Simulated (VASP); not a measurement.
A convergence study with VASP on HgTe (zinc blende): one setting is varied, all else stays as given below, so the limit is that of these other settings. Each run relaxes cell and ions from the cell shown. The basis is that of the starting cell, so low cut-offs carry a Pulay error.

```xyz
2
Lattice="0.0000 3.2300 3.2300 3.2300 0.0000 3.2300 3.2300 3.2300 0.0000" Properties=species:S:1:pos:R:3 pbc="T T T"
Hg     0.0000     0.0000     0.0000
Te     1.6150     1.6150     1.6150
```

Computed with LDA (Ceperley-Alder, Perdew-Zunger), VASP's LDA PAW potentials (set 64) (plane waves; VASP 6.6.1). The tightest run used: 700 eV cut-off, 6×6×6 Γ-centred mesh, Gaussian smearing of 0.050 eV, potentials Hg Te.

```json
[
 {"setting": "ENCUT = 200", "relaxed volume (Å³/atom)": "30.991", "E (eV/atom)": "-2.5358", "plane waves": "444"},
 {"setting": "ENCUT = 250", "relaxed volume (Å³/atom)": "33.511", "E (eV/atom)": "-2.5120", "plane waves": "620"},
 {"setting": "ENCUT = 300", "relaxed volume (Å³/atom)": "33.356", "E (eV/atom)": "-2.5126", "plane waves": "821"},
 {"setting": "ENCUT = 350", "relaxed volume (Å³/atom)": "33.399", "E (eV/atom)": "-2.5118", "plane waves": "1018"},
 {"setting": "ENCUT = 400", "relaxed volume (Å³/atom)": "33.545", "E (eV/atom)": "-2.5123", "plane waves": "1243"}
]
```

Task: These are the cheaper rows. Estimate the results at ENCUT = 700, and how far the last row shown lies from them.

Result: 
| quantity | tightest run | last row shown is off by |
|---|---|---|
| relaxed volume (Å³/atom) | 33.570 | -0.025 |
| E (eV/atom) | -2.5123 | 0.0000 |

The compound is HgTe in the zinc blende structure.
